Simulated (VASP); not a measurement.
Computed with PBE GGA, VASP's PBE PAW potentials (set 64) (plane waves; VASP).

Gaps are without spin-orbit coupling.

```
Property                                              Result
---------------------------------------------  -------------
volume per atom                                14.08 Å³/atom
band gap (over mesh and band path)                   3.65 eV
smallest direct gap (over mesh and band path)        5.18 eV
```

Task: Which relaxed crystal gives these values?
(A) CaS, Fm-3m (225)
(B) YN, Fm-3m (225)
(C) PbSe, Fm-3m (225)
(D) KZnF3, Pm-3m (221)

Result: D, KZnF3, Pm-3m (221)
